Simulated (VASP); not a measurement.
# CsNa (Pm-3m) in VASP: vibrations by perturbation theory with PBEsol

Aim: the vibrations by perturbation theory of CsNa with PBEsol.

Program: VASP 6.6.1. These are calculated values, not measurements. Logs are shortened: lines on timing, memory, paths and dates and some standing lists are left out, and cuts for length are marked.

### 1 The cell of the first run

The structure is cubic, space group Pm-3m (No. 221). Conventional cell: a = 5.095 Å, b = 5.095 Å, c = 5.095 Å, α = 90.00°, β = 90.00°, γ = 90.00°. Cs (site symmetry m-3m) has 8 Na at 4.41 Å and 6 Cs at 5.09 Å within 5.8 Å. Within 5.8 Å of Na (site symmetry m-3m) lie 8 Cs at 4.41 Å and 6 Na at 5.09 Å.

### 2 Vibrations by perturbation theory, PBEsol (66.13 Å³/atom)

INCAR

```
ALGO = Normal
EDIFF = 1E-8
ENCUT = 520
GGA = PS
IBRION = 8
ISIF = 2
ISMEAR = 1
LASPH = T
LCHARG = T
LREAL = F
LWAVE = F
NBANDS = 15
NELM = 80
NSW = 1
PREC = Accurate
SIGMA = 0.15
```

KPOINTS

```
k-points
0
Gamma
  8 8 8
```

POSCAR

```
CsNa
1.0
    5.0949359887      0.0000000000      0.0000000000
    0.0000000000      5.0949359887      0.0000000000
    0.0000000000      0.0000000000      5.0949359887
Cs Na
1 1
Direct
    0.0000000000      0.0000000000      0.0000000000
    0.5000000000      0.5000000000      0.5000000000
```

Potentials or basis: VASP PAW PBE potentials, release 64 (Cs_sv, Na_pv).

Command:

```
> cat potpaw_PBE.64/Cs_sv/POTCAR potpaw_PBE.64/Na_pv/POTCAR > POTCAR
> mpirun -np 1 vasp_std > vasp.out
```

OUTCAR:

```text
EDIFF = 1E-8
   ENCUT = 520
   GGA = PS
   IBRION = 8
   ISIF = 2
   ISMEAR = 1
   LASPH = T
   LREAL = F
   NELM = 80
   NSW = 1
   PREC = Accurate

 ion  position               nearest neighbor table
   1  0.000  0.000  0.000-
   2  0.500  0.500  0.500-

  LATTYP: Found a simple cubic cell.
 ALAT       =     5.0949359887

  Lattice vectors:

 A1 = (   5.0949359887,   0.0000000000,   0.0000000000)
 A2 = (   0.0000000000,   5.0949359887,   0.0000000000)
 A3 = (   0.0000000000,   0.0000000000,   5.0949359887)

Analysis of symmetry for initial positions (statically):
=====================================================================
 Subroutine PRICEL returns:
 Original cell was already a primitive cell.

 Routine SETGRP: Setting up the symmetry group for a
 simple cubic supercell.

 Subroutine GETGRP returns: Found 48 space group operations
 (whereof 48 operations were pure point group operations)
 out of a pool of 48 trial point group operations.

The static configuration has the point symmetry O_h .

Analysis of symmetry for dynamics (positions and initial velocities):
=====================================================================
 Subroutine PRICEL returns:
 Original cell was already a primitive cell.

 Routine SETGRP: Setting up the symmetry group for a
 simple cubic supercell.

 Subroutine GETGRP returns: Found 48 space group operations
 (whereof 48 operations were pure point group operations)
 out of a pool of 48 trial point group operations.

The dynamic configuration has the point symmetry O_h .

 Subroutine INISYM returns: Found 48 space group operations
 (whereof 48 operations are pure point group operations),
 and found     1 'primitive' translations

----------------------------------------------------------------------------------------

                                     Primitive cell

  volume of cell :     132.2562

  direct lattice vectors                    reciprocal lattice vectors
     5.094935989  0.000000000  0.000000000     0.196273320  0.000000000  0.000000000
     0.000000000  5.094935989  0.000000000     0.000000000  0.196273320  0.000000000
     0.000000000  0.000000000  5.094935989     0.000000000  0.000000000  0.196273320

  length of vectors
     5.094935989  5.094935989  5.094935989     0.196273320  0.196273320  0.196273320

  position of ions in fractional coordinates (direct lattice)
     0.000000000  0.000000000  0.000000000
     0.500000000  0.500000000  0.500000000

  ion indices of the primitive-cell ions
   primitive index   ion index
                 1           1
                 2           2

----------------------------------------------------------------------------------------

 KPOINTS: k-points

Automatic generation of k-mesh.
 Grid dimensions read from file:
 generate k-points for:    8    8    8

 Generating k-lattice:

  Cartesian coordinates                     Fractional coordinates (reciprocal lattice)
     0.024534165  0.000000000  0.000000000     0.125000000  0.000000000  0.000000000
     0.000000000  0.024534165  0.000000000     0.000000000  0.125000000  0.000000000
     0.000000000  0.000000000  0.024534165     0.000000000  0.000000000  0.125000000

  Length of vectors
     0.024534165  0.024534165  0.024534165

  Shift w.r.t. Gamma in fractional coordinates (k-lattice)
     0.000000000  0.000000000  0.000000000

 Subroutine IBZKPT returns following result:
 ===========================================

 Found     35 irreducible k-points:

 Following reciprocal coordinates:
            Coordinates               Weight
[... 73 lines left out ...]
   LRPA    =     F    only Hartree local field effects (RPA)
 non-spin polarized calculation
 Methfessel and Paxton  Order N= 1 SIGMA  =   0.15
  energy-cutoff  :      520.00
  volume of cell :      132.26
 maximum number of plane-waves:      3590
 NGX is ok and might be reduce to    40
   NGX = 19   NGY = 19   NGZ = 19

--------------------------------------- Ionic step        1  -------------------------------------------

 number of electron      15.9999999 magnetization

 Free energy of the ion-electron system (eV)
  ---------------------------------------------------
  ext. energy  EPLUGINS =         0.00000000
  ---------------------------------------------------
  free energy    TOTEN  =        -2.30670551 eV

  energy without entropy =       -2.30699889  energy(sigma->0) =       -2.30680330

 E-fermi :   0.4777     XC(G=0):  -6.1620

 val. band max:        0.4183024326   @ k =   0.5000   0.3750   0.2500
 cond. band min:       0.4918105130   @ k =   0.5000   0.2500   0.0000
 fundamental gap:      0.0735080804
 Fermi energy:         0.4776516382

 k-point     1 :       0.0000    0.0000    0.0000
  band No.  band energies     occupation
      1     -24.4258      2.00000
      2     -24.4258      2.00000
      3     -24.4258      2.00000
      4     -22.8763      2.00000
      5      -9.6200      2.00000
      6      -9.6200      2.00000
      7      -9.6200      2.00000
      8      -1.6737      2.00000
      9       1.9783     -0.00000
     10       1.9783     -0.00000
     11       4.3306      0.00000
     12       4.3306      0.00000
     13       4.3306      0.00000
     14       4.9204      0.00000
[... 401 lines left out ...]
      2     -24.4262      2.00000
      3     -24.4258      2.00000
      4     -22.8653      2.00000
      5      -9.7533      2.00000
      6      -9.7291      2.00000
      7      -9.6154      2.00000
      8       0.2092      2.02968
      9       1.1315     -0.00000
     10       1.7500     -0.00000
     11       2.3693     -0.00000
     12       3.5805      0.00000
     13       3.6904      0.00000
     14       4.9404      0.00000
     15       5.6632      0.00000

 [... further k-points ...]
[... 5 lines left out ...]
  --------------------------------------------------------------------------------------
  -------------------------------------------------------------------------------------
  Total       -0.0041166     -0.0041166     -0.0041166     -0.0000000     -0.0000000     -0.0000000
  in kB       -0.0498697     -0.0498697     -0.0498697     -0.0000000     -0.0000000     -0.0000000
  external PRESSURE =      -0.0498697 kB  Pullay stress =       0.0000000 kB

 VOLUME and BASIS-vectors are now :
 -----------------------------------------------------------------------------
  energy-cutoff  :      520.00
  volume of cell :      132.26
      direct lattice vectors                 reciprocal lattice vectors
     5.094935989  0.000000000  0.000000000     0.196273320  0.000000000  0.000000000
     0.000000000  5.094935989  0.000000000     0.000000000  0.196273320  0.000000000
     0.000000000  0.000000000  5.094935989     0.000000000  0.000000000  0.196273320

 POSITION                                       TOTAL-FORCE (eV/Angst)
 -----------------------------------------------------------------------------------
      0.00000      0.00000      0.00000         0.000000      0.000000      0.000000
      2.54747      2.54747      2.54747         0.000000      0.000000      0.000000
 -----------------------------------------------------------------------------------
    total drift:                               -0.000000      0.000000     -0.000000

  FREE ENERGIE OF THE ION-ELECTRON SYSTEM (eV)
  ---------------------------------------------------
  free  energy   TOTEN  =        -2.3067055094 eV

  energy  without entropy=       -2.3069988924  energy(sigma->0) =       -2.30680330

[... ionic steps 2 to 3 ...]

--------------------------------------- Ionic step        4  -------------------------------------------

------------------------ aborting loop because EDIFF is reached ----------------------------------------

[... ionic steps 5 to 6 ...]

--------------------------------------- Ionic step        7  -------------------------------------------

 Free energy of the ion-electron system (eV)
  ---------------------------------------------------
  ---------------------------------------------------
  free energy    TOTEN  =        -0.16287560 eV

  energy without entropy =       -0.16287560

------------------------ aborting loop because EDIFF is reached ----------------------------------------

 INTERNAL STRAIN TENSOR  FOR ION    2  DIRECTION 1   (eV/Angst):
 -----------------------------------------------------------------------------
    -0.00157  0.00000  0.00000
     0.00000  0.00175 -0.00000
     0.00000 -0.00000  0.00175

 INTERNAL STRAIN TENSOR FOR ION    2 for displacements in x,y,z  (eV/Angst):
          X           Y           Z          XY          YZ          ZX
  --------------------------------------------------------------------------------
  x     0.00000     0.00000     0.00000     0.00000     0.00000     0.00000
  y     0.00000     0.00000     0.00000     0.00000     0.00000     0.00000
  z     0.00000     0.00000     0.00000     0.00000     0.00000     0.00000

 SECOND DERIVATIVES (NOT SYMMETRIZED)
 ------------------------------------
               1X          1Y          1Z          2X          2Y          2Z
  1X    -0.469197   -0.000000    0.000000    0.469197    0.000000    0.000000
  1Y    -0.000000   -0.469197    0.000000    0.000000    0.469197   -0.000000
  1Z    -0.000000   -0.000000   -0.469197    0.000000    0.000000    0.469197
  2X     0.461613   -0.000000    0.000000   -0.461613    0.000000   -0.000000
  2Y    -0.000000    0.461613    0.000000    0.000000   -0.461613   -0.000000
  2Z     0.000000    0.000000    0.461613   -0.000000   -0.000000   -0.461613

 Eigenvectors and eigenvalues of the dynamical matrix
 ----------------------------------------------------

   1 f  =    2.402118 THz    15.092953 2PiTHz   80.126034 cm-1     9.934358 meV
             X         Y         Z           dx          dy          dz
      0.000000  0.000000  0.000000    -0.355763   -0.151575   -0.000000
      2.547468  2.547468  2.547468     0.848409    0.361470   -0.000000
[... 21 lines left out ...]
   6 f/i=    0.006980 THz     0.043856 2PiTHz    0.232822 cm-1     0.028866 meV
             X         Y         Z           dx          dy          dz
      0.000000  0.000000  0.000000    -0.001512   -0.103353    0.916392
      2.547468  2.547468  2.547468    -0.000634   -0.043339    0.384270

--------------------------------------------------------------------------------------------------------

 ELASTIC MODULI CONTR FROM IONIC RELAXATION (kBar)
 Direction    XX          YY          ZZ          XY          YZ          ZX
 --------------------------------------------------------------------------------
 XX           0.0000      0.0000      0.0000      0.0000      0.0000      0.0000
 YY           0.0000      0.0000      0.0000      0.0000      0.0000      0.0000
 ZZ           0.0000      0.0000      0.0000      0.0000      0.0000      0.0000
 XY           0.0000      0.0000      0.0000      0.0000      0.0000      0.0000
 YZ           0.0000      0.0000      0.0000      0.0000      0.0000      0.0000
 ZX           0.0000      0.0000      0.0000      0.0000      0.0000      0.0000
 --------------------------------------------------------------------------------
```

It took 12 min on 1 thread of AMD EPYC 7R43 (Zen 3), shared host; peak memory 0.48 GiB.

Results:

```yaml
Highest_phonon_frequency_at_Γ: 80 cm⁻¹
```

Phonon frequencies in cm⁻¹ (negative: imaginary):
```csv
q point,frequencies
"(0.000, 0.000, 0.000)",0 0 0 80 80 80
```

Caveat: the PAW data sets were made with another functional, which shifts forces and pressure a little; spin-orbit coupling is left out, which moves the levels of the heavy elements.
